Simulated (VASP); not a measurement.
VASP runs on MnSb (space group P6_3/mmc) share one base input (PBE GGA, plane waves, VASP's PBE PAW potentials (set 64)) and change the settings named in each case.

POSCAR:
```
MnSb
1
    3.8859590000     0.0000000000     0.0000000000
   -1.9429800000     3.3653400000     0.0000000000
    0.0000000000     0.0000000000    13.1097740000
Mn Sb
4 4
Direct
  0.3333330000   0.6666670000   0.1250000000
  0.6666670000   0.3333330000   0.6250000000
  0.6666670000   0.3333330000   0.8750000000
  0.3333330000   0.6666670000   0.3750000000
  0.0000000000   0.0000000000   0.0000000000
  0.0000000000   0.0000000000   0.5000000000
  0.3333330000   0.6666670000   0.7500000000
  0.6666670000   0.3333330000   0.2500000000
```

### KPOINTS
```
kpoints
0
gamma
 4 4 1
0.5 0.5 0.5
```

**INCAR**
```
SYSTEM  =  MnSb
PREC  =  Accurate; ENCUT  =  300; LREAL  =  .False.
LASPH  =  .True.
EDIFF  =  1E-6; NELM  =  100; ALGO  =  Normal
LMAXMIX  =  4
ISMEAR  =  1; SIGMA  =  0.136
GGA  =  PE
MAGMOM  =  4.0 4.0 4.0 4.0 0.0 0.0 0.0 0.0
ISPIN  =  2
ISIF  =  2
LWAVE  =  .False.; LCHARG  =  .False.; LORBIT  =  11
```

POTCAR, in this order: Mn_pv Sb (PBE.64 set). Program: vasp_std.

```
change                                                                E(σ→0) (eV/atom)  pressure (GPa)  largest force (eV/Å)  moment (μB)  −TS (eV)
--------------------------------------------------------------------  ----------------  --------------  --------------------  -----------  --------
base run                                                                       -6.4657           -0.33                 0.201        14.81   -0.0163
ISYM = 0                                                                       -6.4657           -0.30                 0.201        14.81   -0.0163
ENCUT = 525                                                                    -6.4632           -0.10                 0.200        14.79   -0.0167
KPOINTS 1×1×1 Γ-centred mesh shifted by (0.5, 0.5, 0.5)                        -6.7708           -0.44                 0.519        16.08    0.0296
KPOINTS 8×8×2 Γ-centred mesh shifted by (0.5, 0.5, 0.5)                        -6.4643           -0.46                 0.244        14.68   -0.0002
SIGMA = 0.3, KPOINTS 3×3×1 Γ-centred mesh shifted by (0.5, 0.5, 0.5)           -6.4494           -1.48                 0.210        14.10   -0.0429
EDIFF = 1E-05                                                                  -6.4657           -0.29                 0.201        14.81   -0.0163
GGA = PS, IVDW = 10 (refused)                                                        -               -                     -            -         -
GGA = PS                                                                       -6.9423           -4.16                 0.212        14.75   -0.0175
```
 Energies of different potentials or functionals have different zeros.  The moments were started parallel, and other spin orders were not tried in this run.

The structure was generated: MnSb was put into an ordered model structure, which need not be its known phase. The cell was not relaxed at this level, forces remain on its atoms, its lattice was scaled by up to 2.5 %.
